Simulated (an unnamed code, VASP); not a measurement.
## PtSe2: VASP beside the unnamed code

Aim: how closely do two programs agree when they are given the same cell, functional and k mesh? The cell is generated by rule, not measured, and may not be a known phase. The cell is taken from a series of runs on this material, whose earlier steps may have relaxed, scaled, displaced or heated it; both programs get it as it stands.

Method: plane waves, with VASP 6.6.1 beside it; LDA, in the unnamed code.

The structure was built from a prototype and need not be the compound's stable phase.

## (1) Set-up

It takes space group P2/m (No. 10, monoclinic). Conventional cell: a = 5.634 Å, b = 3.963 Å, c = 11.268 Å, α = 90.00°, β = 90.00°, γ = 90.00°. Pt has 6 Se at 2.48 to 2.50 Å nearest. Nearest to Pt lie 6 Se at 2.48 to 2.49 Å. Nearest to Pt lie 6 Se at 2.38 to 2.55 Å. Se has 3 Pt at 2.48 to 2.51 Å nearest. Nearest to Se lie 3 Pt at 2.48 to 2.52 Å. Se has 3 Pt at 2.50 to 2.55 Å nearest. Farther neighbours and most contacts between anions are not listed.

## (2) VASP: single point, LDA, pair 1

With cell and atoms fixed, the geometry can't cause a difference; cores, projectors, grids and the points listed under the comparison can.

Lines of VASP's logs that name or quote its potential files are left out.

Input file INCAR:

```
SYSTEM = PtSe2
PREC = Accurate
ENCUT = 500
EDIFF = 1E-06
NELM = 120
ISMEAR = 1
SIGMA = 0.2
LREAL = .FALSE.
ALGO = Normal
GGA = PW92
NBANDS = 56
LASPH = .TRUE.
LORBIT = 11
LWAVE = .FALSE.
LCHARG = .FALSE.
ISIF = 2
GGA_COMPAT = .FALSE.
KPAR = 2
```

Input file POSCAR:

```
PtSe2
1.0
    0.0000000000      0.0000000000      3.9630057640
    5.6340289577      0.0000000000      0.0000000000
    0.0000000000     11.2680579154      0.0000000000
Pt Se
4 8
Direct
    0.0000000000      0.0000000000      0.0000000000
    0.0000000000      0.0000000000      0.5000000000
    0.5000000000      0.4876723348      0.2555260577
    0.5000000000      0.5123276652      0.7444739423
    0.0000000000      0.3371090408      0.1409456055
    0.0000000000      0.2826338071      0.6689258185
    0.0000000000      0.7173661929      0.3310741815
    0.0000000000      0.6628909592      0.8590543945
    0.5000000000      0.8123761907      0.0973141772
    0.5000000000      0.8073666573      0.5928143989
    0.5000000000      0.1926333427      0.4071856011
    0.5000000000      0.1876238093      0.9026858228
```

Input file KPOINTS:

```
Automatic mesh
0
Gamma
10 6 4
0 0 0
```

PAW data sets: Pt and Se (LDA family, release 64).

On the command line:

```console
> mpirun -np 2 vasp_std
```

Numbers of over 12 decimals in the logs are rounded to 6 here.

Log:

```text
[banner, memory and clock lines left out]
running    2 mpi-ranks, on    1 nodes
 distrk:  each k-point on    1 cores,    2 groups
 distr:  one band on    1 cores,    1 groups

 POSCAR found type information on POSCAR PtSe
 POSCAR found :  2 types and      12 ions
|                                                                             |
|               ----> ADVICE to this user running VASP <----                  |
|                                                                             |
|     You enforced a specific xc type in the INCAR file but a different       |
|     [... a line on the potential file left out ...]
|     I HOPE YOU KNOW WHAT YOU ARE DOING!                                     |
|                                                                             |

 LDA part: xc-table for (Slater(with rela. corr.)+PW92), standard interpolation
 POSCAR, INCAR and KPOINTS ok, starting setup
 FFT: planning ... GRIDC
 FFT: planning ... GRID_SOFT
 FFT: planning ... GRID
 WAVECAR not read
 entering main loop
       N       E                     dE             d eps       ncg     rms          rms(c)
DAV:   1     0.507008315653E+03    0.50701E+03   -0.38958E+04  9416   0.136E+03
DAV:   2    -0.298387346242E+02   -0.53685E+03   -0.51743E+03 11040   0.262E+02
DAV:   3    -0.676106708367E+02   -0.37772E+02   -0.36515E+02 11128   0.664E+01
DAV:   4    -0.684103178276E+02   -0.79965E+00   -0.79547E+00 10984   0.103E+01
DAV:   5    -0.684265829365E+02   -0.16265E-01   -0.16256E-01 11112   0.137E+00    0.274E+01
DAV:   6    -0.660526819757E+02    0.23739E+01   -0.27475E+01 10584   0.282E+01    0.205E+01
DAV:   7    -0.648540905238E+02    0.11986E+01   -0.98674E+00 10584   0.163E+01    0.936E+00
DAV:   8    -0.652225650331E+02   -0.36847E+00   -0.81192E+00 11208   0.117E+01    0.702E+00
DAV:   9    -0.645458457549E+02    0.67672E+00   -0.29568E+00 11032   0.845E+00    0.161E+00
DAV:  10    -0.645159062385E+02    0.29940E-01   -0.19577E-01 10616   0.219E+00    0.797E-01
DAV:  11    -0.645124986217E+02    0.34076E-02   -0.22637E-02 10552   0.838E-01    0.350E-01
DAV:  12    -0.645116633437E+02    0.83528E-03   -0.30649E-03 10568   0.303E-01    0.193E-01
DAV:  13    -0.645115316425E+02    0.13170E-03   -0.91548E-04 10752   0.114E-01    0.592E-02
DAV:  14    -0.645115205286E+02    0.11114E-04   -0.15631E-04 10520   0.486E-02    0.225E-02
DAV:  15    -0.645115178909E+02    0.26378E-05   -0.11135E-05 10880   0.168E-02    0.145E-02
DAV:  16    -0.645115166937E+02    0.11972E-05   -0.41365E-06  9624   0.764E-03    0.551E-03
DAV:  17    -0.645115164356E+02    0.25810E-06   -0.10947E-06  5584   0.647E-03
   1 F= -.64511516E+02 E0= -.64506956E+02  d E =-.136817E-01
```

Hardware: 2 MPI ranks of Intel Xeon 6975P-C (Granite Rapids), shared host.

From OUTCAR (step 2):

```text
ion  position               nearest neighbor table
   1  0.000  0.000  0.000-   5 2.48   8 2.48   9 2.50  12 2.50   9 2.50  12 2.50
   2  0.000  0.000  0.500-   6 2.48   7 2.48  10 2.49  11 2.49  10 2.49  11 2.49
   3  0.500  0.488  0.256-  11 2.38   5 2.51   5 2.51   7 2.52   7 2.52   9 2.55
   4  0.500  0.512  0.744-  10 2.38   8 2.51   8 2.51   6 2.52   6 2.52  12 2.55
   5  0.000  0.337  0.141-   1 2.48   3 2.51   3 2.51
   6  0.000  0.283  0.669-   2 2.48   4 2.52   4 2.52
   7  0.000  0.717  0.331-   2 2.48   3 2.52   3 2.52
   8  0.000  0.663  0.859-   1 2.48   4 2.51   4 2.51
   9  0.500  0.812  0.097-   1 2.50   1 2.50   3 2.55
  10  0.500  0.807  0.593-   4 2.38   2 2.49   2 2.49
  11  0.500  0.193  0.407-   3 2.38   2 2.49   2 2.49
  12  0.500  0.188  0.903-   1 2.50   1 2.50   4 2.55

  LATTYP: Found a simple orthorhombic cell.
 ALAT       =     3.9630057640
 B/A-ratio  =     1.4216555042
 C/A-ratio  =     2.8433110085

 Subroutine GETGRP returns: Found  4 space group operations
 (whereof  4 operations were pure point group operations)

The static configuration has the point symmetry C_2h.

 Found     84 irreducible k-points:

   k-points           NKPTS =     84   k-points in BZ     NKDIM =     84   number of bands    NBANDS=     56

   dimension x,y,z NGX =    30 NGY =   42 NGZ =   84
   dimension x,y,z NGXF=    60 NGYF=   84 NGZF=  168

   ENCUT  =  500.0 eV  36.75 Ry    6.06 a.u.   7.23 10.27 20.54*2*pi/ulx,y,z

   NELECT =      88.0000    total number of electrons

 k-points in reciprocal lattice and weights: Automatic mesh
   0.00000000  0.00000000  0.00000000       0.004
   0.10000000  0.00000000  0.00000000       0.008
   0.20000000  0.00000000  0.00000000       0.008
   0.30000000  0.00000000  0.00000000       0.008
   0.40000000  0.00000000  0.00000000       0.008
   0.50000000  0.00000000  0.00000000       0.004
   0.00000000  0.16666667  0.00000000       0.008
   0.10000000  0.16666667  0.00000000       0.017
   0.20000000  0.16666667  0.00000000       0.017
[...]
0.40000000  0.50000000  0.50000000       0.008
   0.50000000  0.50000000  0.50000000       0.004

 average (electrostatic) potential at core
       1 -69.2377       2 -69.2815       3 -69.2231       4 -69.2231       5 -59.3527
       6 -59.3230       7 -59.3230       8 -59.3527       9 -59.2653      10 -59.3917
      11 -59.3917      12 -59.2653

 E-fermi :   5.5421

 k-point     1 :       0.0000    0.0000    0.0000
  band No.  band energies     occupation
    ...
     38       4.4813      2.00000
     39       4.6876      2.00000
     40       4.7078      2.00000
     41       4.7469      2.00000
     42       4.9599      2.00031
     43       5.7649     -0.06654
     44       5.9451     -0.01523
     45       6.0118     -0.00443
     46       7.4209     -0.00000
     47       7.5702     -0.00000
    ...

 k-point     2 :       0.1000    0.0000    0.0000
  band No.  band energies     occupation
    ...
     38       4.3664      2.00000
     39       4.5615      2.00000
     40       4.8048      2.00000
     41       4.8115      2.00000
     42       4.9559      2.00027
     43       5.6624      0.15860
     44       5.7628     -0.06562
     45       5.8876     -0.03474
     46       7.1172     -0.00000
     47       7.2106     -0.00000
    ...

 k-point     3 :       0.2000    0.0000    0.0000
  band No.  band energies     occupation
    ...
     40       4.7477      2.00000
     41       5.0662      2.00390
     42       5.2084      2.03991
     43       5.2672      2.06534
     44       5.3409      2.05149
     45       5.6789      0.09166
     46       6.4225     -0.00000
     47       6.5346     -0.00000
     48       6.9512     -0.00000
     49       7.0678     -0.00000
    ...

  Total        0.0983618      0.3956408     -2.0509349     -1.7715691      0.0000000      0.0000000
  in kB        0.6263888      2.5195259    -13.0607947    -11.2817336      0.0000000      0.0000000
  external PRESSURE =      -3.3049600 kB  Pullay stress =       0.0000000 kB

  energy-cutoff  :      500.00
  volume of cell :      251.59
      direct lattice vectors                 reciprocal lattice vectors
     0.000000000  0.000000000  3.963005764     0.000000000  0.000000000  0.252333723
     5.634028958  0.000000000  0.000000000     0.177492875  0.000000000  0.000000000
     0.000000000 11.268057915  0.000000000     0.000000000  0.088746438  0.000000000

 POSITION                                       TOTAL-FORCE (eV/Angst)
 -----------------------------------------------------------------------------------
      0.00000      0.00000      0.00000         0.000000      0.000000      0.000000
      0.00000      5.63403      0.00000         0.000000      0.000000      0.000000
      2.74756      2.87928      1.98150        -0.071687     -0.008640      0.000000
      2.88647      8.38878      1.98150         0.071687      0.008640      0.000000
      1.89928      1.58818      0.00000         0.418954     -0.173250      0.000000
      1.59237      7.53749      0.00000        -0.167990      0.378150      0.000000
      4.04166      3.73056      0.00000         0.167990     -0.378150      0.000000
      3.73475      9.67987      0.00000        -0.418954      0.173250      0.000000
      4.57695      1.09654      1.98150        -0.000291      0.146856      0.000000
      4.54873      6.67987      1.98150        -0.028233     -0.182947      0.000000
      1.08530      4.58819      1.98150         0.028233      0.182947      0.000000
      1.05708     10.17152      1.98150         0.000291     -0.146856      0.000000
 -----------------------------------------------------------------------------------
    total drift:                                0.000000      0.000000      0.000000

  FREE ENERGIE OF THE ION-ELECTRON SYSTEM (eV)
  ---------------------------------------------------
  free  energy   TOTEN  =       -64.5115164356 eV

  energy  without entropy=      -64.4978347639  energy(sigma->0) =      -64.50695588

 total charge
# of ion       s       p       d       tot
------------------------------------------
    1        0.668   0.663   8.092   9.423
    2        0.666   0.664   8.105   9.436
    3        0.665   0.657   8.093   9.415
    4        0.665   0.657   8.093   9.415
    5        1.495   2.208   0.070   3.773
    6        1.494   2.214   0.069   3.776
    7        1.494   2.214   0.069   3.776
    8        1.495   2.208   0.070   3.773
    9        1.495   2.212   0.067   3.774
   10        1.480   2.248   0.080   3.808
   11        1.480   2.248   0.080   3.808
   12        1.495   2.212   0.067   3.774
--------------------------------------------------
tot         14.591  20.406  32.954  67.951

[... 3 further parts left out ...]
```

The run ends at a pressure of -0.33 GPa, with forces up to 0.45 eV/Å.

## (3) the unnamed code: single point, LDA, pair 1

The unnamed code runs on its default PAW (the set named soft_2) files.

The same cell, functional (in two slightly different forms), mesh and smearing now go to the unnamed code, which takes its cutoff from its data sets.

Input file input.yaml:

```yaml
crystal:
  lattice:
    - [0.0, 0.0, 3.963005764]
    - [5.6340289577, 0.0, 0.0]
    - [0.0, 11.2680579154, 0.0]
  atoms:
    - { symbol: Pt, position: [0.0, 0.0, 0.0] }
    - { symbol: Pt, position: [0.0, 0.0, 0.5] }
    - { symbol: Pt, position: [0.5, 0.4876723348, 0.2555260577] }
    - { symbol: Pt, position: [0.5, 0.5123276652, 0.7444739423] }
    - { symbol: Se, position: [0.0, 0.3371090408, 0.1409456055] }
    - { symbol: Se, position: [0.0, 0.2826338071, 0.6689258185] }
    - { symbol: Se, position: [0.0, 0.7173661929, 0.3310741815] }
    - { symbol: Se, position: [0.0, 0.6628909592, 0.8590543945] }
    - { symbol: Se, position: [0.5, 0.8123761907, 0.0973141772] }
    - { symbol: Se, position: [0.5, 0.8073666573, 0.5928143989] }
    - { symbol: Se, position: [0.5, 0.1926333427, 0.4071856011] }
    - { symbol: Se, position: [0.5, 0.1876238093, 0.9026858228] }
kpoints:
  mp_grid: { grid: [10, 6, 4] }
hamiltonian:
  xc: lda
scf:
  occupations: { method: methfessel_paxton, width: 0.2 }
output:
  forces: true
  stress: true
  eigenvalues: true
```

On the command line:

```console
> dft run input.yaml --threads 8 --pin off --max-ram 14336MiB --backend cpu --events-out ev --progress --plain --runs-dir out
```

Log:

```text
Engine: dft, aarch64-unknown-linux-gnu
Pseudopotentials: kind: paw
Pseudopotential: Pt, paw, valence charge 18, recommended cutoff 420 eV (normal), Pt.paw
Pseudopotential: Se, paw, valence charge 16, recommended cutoff 420 eV (normal), Se.paw
Functional definition: SPW92
  exchange = slater_x
  correlation = pw_c
Crystal: 12 atoms, lattice volume = 251.590 Å³
Basis set: ecut = 420 eV, 4919 PW (Γ)
Bands: 120, of which v1, the nominal top of the filled ones, is band 100 counted from 1 (99 counted from 0)
Symmetry: 4 space group operations
Space group: P2/m (ITA 10), of the structure as read, at distance tolerance 6.3e-5 Å
k-points: 84 of 240
Non-local potential: Pt, projectors of the file, l = 0: 3, l = 1: 2, l = 2: 2, l = 3: 1
Non-local potential: Se, projectors of the file, l = 0: 2, l = 1: 2, l = 2: 3, l = 3: 1
PAW form: soft (Blöchl's): semilocal exchange-correlation on the pseudo side does not see the compensation charge
PAW frozen core: Pt, regenerated for the run's functional, and the local potential with it (the file was generated under x = pbe(κ = 0.804, μ = 0.219515), c = pbe(β = 0.066725))
PAW frozen core: Se, regenerated for the run's functional, and the local potential with it (the file was generated under x = pbe(κ = 0.804, μ = 0.219515), c = pbe(β = 0.066725))
PAW one-centre angular grid: Pt, 590 points (default); XC on 64 Gauss nodes
PAW one-centre angular grid: Se, 590 points (default); XC on 64 Gauss nodes
Initial density: superposition of atomic densities (neutral atoms: chi_scale 0, normalization atom), corrected by the library's trained network
Initial wavefunctions: pseudopotential atomic-orbital guess
Functional: x = slater, c = lda
SCF iter   1: F=—  HF=-92047.271420 eV  |F-HF|=—  |Δ(HF+E_count)|=         —  Δρ=6.94e-3  dr2=7.46e-2  ethr=1.77e-3  ⟨swp⟩=5.1  Hψ=33870  notcnv=0  defer=34
preconditioner: auto → LDOS  [metal: Δε(μ)=0.005 eV  Ē_g=9.997 eV  σ=0.200 eV  W_gap=0.02  n_scr=78 (ndim 8)  ℏωp=22.0 eV  f_vac=0.051  D(μ)=11.19/eV (n_scr^D=100)  β→1.0]
SCF iter   2: F=—  HF=-92047.260833 eV  |F-HF|=—  |Δ(HF+E_count)|=   1.06e-2  S|Δr|=    0.00e0  Δρ=2.52e-3  dr2=1.83e-2  ethr=3.73e-5  ⟨swp⟩=2.0  Hψ=18686  notcnv=0  defer=39
SCF iter   3: F=—  HF=-92047.255142 eV  |F-HF|=—  |Δ(HF+E_count)|=   5.69e-3  S|Δr|=    0.00e0  Δρ=8.82e-4  dr2=3.30e-3  ethr=9.13e-6  ⟨swp⟩=2.0  Hψ=16326  notcnv=0  defer=39
SCF iter   4: F=—  HF=-92047.254348 eV  |F-HF|=—  |Δ(HF+E_count)|=   7.94e-4  S|Δr|=    0.00e0  Δρ=3.91e-4  dr2=5.65e-4  ethr=1.65e-6  ⟨swp⟩=2.0  Hψ=12799  notcnv=0  defer=39
SCF iter   5: F=—  HF=-92047.254242 eV  |F-HF|=—  |Δ(HF+E_count)|=   1.06e-4  S|Δr|=    0.00e0  Δρ=1.72e-4  dr2=1.36e-4  ethr=2.82e-7  ⟨swp⟩=2.0  Hψ=12469  notcnv=0  defer=39
SCF iter   6: F=—  HF=-92047.254218 eV  |F-HF|=—  |Δ(HF+E_count)|=   2.46e-5  S|Δr|=    0.00e0  Δρ=6.04e-5  dr2=1.69e-5  ethr=6.82e-8  ⟨swp⟩=2.0  Hψ=12150  notcnv=0  defer=39
SCF iter   7: F=—  HF=-92047.254108 eV  |F-HF|=—  |Δ(HF+E_count)|=   1.10e-4  S|Δr|=    0.00e0  Δρ=2.30e-5  dr2=2.97e-6  ethr=8.47e-9  ⟨swp⟩=2.0  Hψ=15731  notcnv=0  defer=39
SCF iter   8: F=—  HF=-92047.254108 eV  |F-HF|=—  |Δ(HF+E_count)|=   4.87e-7  S|Δr|=    0.00e0  Δρ=7.91e-6  dr2=2.10e-7  ethr=1.48e-9  ⟨swp⟩=2.0  Hψ=12143  notcnv=0  defer=39
SCF iter   9: F=-92047.254108 eV  HF=-92047.254108 eV  |F-HF|=2.79e-8  |Δ(HF+E_count)|=   3.11e-8  S|Δr|=    0.00e0  Δρ=2.72e-6  dr2=3.22e-8  ethr=5.00e-11  ⟨swp⟩=9.1  Hψ=40935  notcnv=0
SCF 1 converged in 9 iterations: F = -92047.254108 eV  dr2 = 3.22e-8
  greatest PAW one-centre occupation: 1.000 electrons in one spin orbital (limit 2), on the Se atom at site 10 (counted from 0), in its partial waves of l = 2
SCF converged after 9 iterations
Stability not checked: this state was not tested for a lower state beside it, because cold or Methfessel-Paxton smearing, or corrected tetrahedra, fill the levels in a way that the test cannot read (fill_not_monotonic; see scf.lower_state_search)
Free energy (F): -92047.254108 eV
Harris-Foulkes:  -92047.254108 eV  (|F-HF|=2.79e-8)
Internal energy: -92047.239894 eV  (E = F + TS)
E sigma→0 (E₀):  -92047.250554 eV
Entropy (-TS):   -0.014214 eV (-1.185 meV/atom)
Fermi energy:    11.800296 eV
--- Per-component energies (eV) ---
  E_band       = -4051.520967
  E_kinetic    = 3506.851213
  E_local      = -27601.800470  (includes V_loc(G=0)·N_el)
  E_nonlocal   = -3875.710560
  E_hartree    = 12702.437376
  E_xc         = -1870.455220
  E_vxc        = -1999.142431  (∫ρ·V_xc dr)
  E_paw        = -51334.128259  (= ΣΔE_a)
  E_vpaw       = 513.408227  (= ΣTr[D̂ρ^β])
  E_aug_tail   = -0.004138  (compensation charges beyond the density's cutoff)
  E_ewald      = -23594.024212
  E_core_change = 19.594376  (= ΣΔE_core)
  E_smearing   = -0.014214  (= −TS)
  E_closure    = 0.000000  (closes the sum)
  Σ components = -92047.254108   (vs F -92047.254108, Δ=0.00e0)
--- Forces (eV/Å), atoms counted from 1 ---
  atom   1  Pt     0.00000000     0.00000000     0.00000000
  atom   2  Pt     0.00000000     0.00000000     0.00000000
  atom   3  Pt    -0.08118835     0.00067187     0.00000000
  atom   4  Pt     0.08118835    -0.00067187     0.00000000
  atom   5  Se     0.42363447    -0.17171952     0.00000000
  atom   6  Se    -0.16523947     0.38248594     0.00000000
  atom   7  Se     0.16523947    -0.38248594     0.00000000
  atom   8  Se    -0.42363447     0.17171952     0.00000000
  atom   9  Se     0.00701182     0.13927939     0.00000000
  atom  10  Se    -0.03032436    -0.18177460     0.00000000
  atom  11  Se     0.03032436     0.18177460     0.00000000
  atom  12  Se    -0.00701182    -0.13927939     0.00000000
  max |Σ_I F_I| component: 5.55e-17 eV/Å
--- Stress (GPa, compression-positive) ---
       -0.168862      -1.126792       0.000000
       -1.126792       0.014656       0.000000
        0.000000       0.000000      -1.624324
  P = ⅓ Tr σ = -0.5928 GPa (-5.928 kbar)
--- Band table (eV; the first three rows and the last of 84) ---
  k-point 0: bands = [... 96 lower, 11.0024, 11.2170, 12.0205, 12.2015, 12.2637, 13.6840, 13.8240, 13.8839, ... 16 higher]
  k-point 1: bands = [... 96 lower, 11.0220, 11.3919, 11.6925, 12.1365, 12.3426, 13.4049, 13.6991, 13.9630, ... 16 higher]
  k-point 2: bands = [... 96 lower, 11.0474, 11.1822, 11.6741, 11.9018, 12.6506, 12.9990, 13.7506, 13.9244, ... 16 higher]
  k-point 83: bands = [... 96 lower, 11.1148, 11.1548, 11.2065, 11.3571, 11.6863, 11.8664, 11.8707, 12.1399, ... 16 higher]
```

Run time: 33 s. Hardware: 8 threads of Arm Neoverse N1, shared host; peak memory 2.4 GiB.

The run ends at a pressure of -0.59 GPa, with forces up to 0.46 eV/Å.

## (4) Side by side

Known differences besides the potentials themselves: the data sets hold 200 valence electrons in the unnamed code (on its default PAW (the set named soft_2) files) and 88 in VASP; the cutoff is 420 eV in the unnamed code and 500 eV in VASP; VASP's log shows a relativistic correction to its local exchange, the unnamed code's none. Total energies have different zeros and are not compared.

The two programs side by side:

```
      quantity  unnamed  VASP  difference
pressure (GPa)   -0.59  -0.33       -0.26
```

Forces on 9 of the 12 atoms, those with the largest forces and the largest differences (eV/Å; atoms numbered as in POSCAR):

```
atom        unnamed x, y, z           VASP x, y, z
 Pt3   -0.081, 0.001, 0.000  -0.072, -0.009, 0.000
 Pt4   0.081, -0.001, 0.000    0.072, 0.009, 0.000
 Se5   0.424, -0.172, 0.000   0.419, -0.173, 0.000
 Se6   -0.165, 0.382, 0.000   -0.168, 0.378, 0.000
 Se7   0.165, -0.382, 0.000   0.168, -0.378, 0.000
 Se8   -0.424, 0.172, 0.000   -0.419, 0.173, 0.000
Se10  -0.030, -0.182, 0.000  -0.028, -0.183, 0.000
Se11    0.030, 0.182, 0.000    0.028, 0.183, 0.000
Se12  -0.007, -0.139, 0.000   0.000, -0.147, 0.000
```

The forces differ by 4.4 meV/Å r.m.s., which is 2.8 % of the r.m.s. force of 0.156 eV/Å (both taken over all components).

(Part 1 of 2 ends here.)

[Lines on the potential files, build, host, timing and source positions are cut from VASP's logs without a mark.]

[Logs are printed without paths, hosts, clocks, repeated set-up lines and the standing remarks that a program may print on its own settings, such as how far it seeks lower states.]

[Hosts, paths, dates, database ids (printed as entryN), source tags and the programs' standing remarks are cut or masked in the printed files.]

[VASP runs that did not converge can be left out without a line of their own.]
